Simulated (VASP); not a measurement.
Given:

```
SnS2
1.0
    1.82500    -3.16099     0.00000
    1.82500     3.16099     0.00000
    0.00000     0.00000     5.90000
Sn S
1 2
Cartesian
  0.00000   0.00000   0.00000
  1.82500   1.05367   1.47500
  1.82500  -1.05367   4.42500
```

Method: PBE GGA, VASP's PBE PAW potentials (set 64) (plane waves; VASP). Settings: 400 eV cut-off, 6×6×4 Γ-centred mesh, Gaussian smearing of 0.050 eV, potentials Sn_d S.

Problem. Give the stress tensor in GPa (positive for a compressed cell).

Solution. 
```
3.35  0.00  0.00
0.00  3.35  0.00
0.00  0.00  2.83
```
The pressure is its mean diagonal, 3.18 GPa.

The compound is SnS2 in the 1T layered structure. The cell was not relaxed at this level.
